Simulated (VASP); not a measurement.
A 63-atom supercell of C (diamond) holds N on the C site with a neighbouring C vacancy in charge state -1. It is relaxed twice: without spin polarisation (0 μB, with fractional occupations at the Fermi level), and spin-polarised with the total moment held at 2 μB. All values below come from PBE GGA, VASP's PBE PAW potentials (set 64) (plane waves; VASP). Run with PREC = Normal, LREAL = Auto, ISYM = 0, NELECT = 254.0, EDIFF = 1E-5, 400 eV cut-off, 1×1×1 Γ-centred mesh, Gaussian smearing of 0.050 eV, potentials C N.

The cell is charged, with a uniform compensating background. The supercell is sampled at Γ alone, which is coarse: total energies, pressure and levels can be off, energies of defects by several tenths of an eV.

### Question
Which of the two solutions lies lower, and by how much?

### Answer
The state with 2 μB lies lower, by 0.55 eV. This is the gain over the unpolarised solution, not a singlet–triplet splitting.

The cell is a supercell with a defect, built from C (diamond).
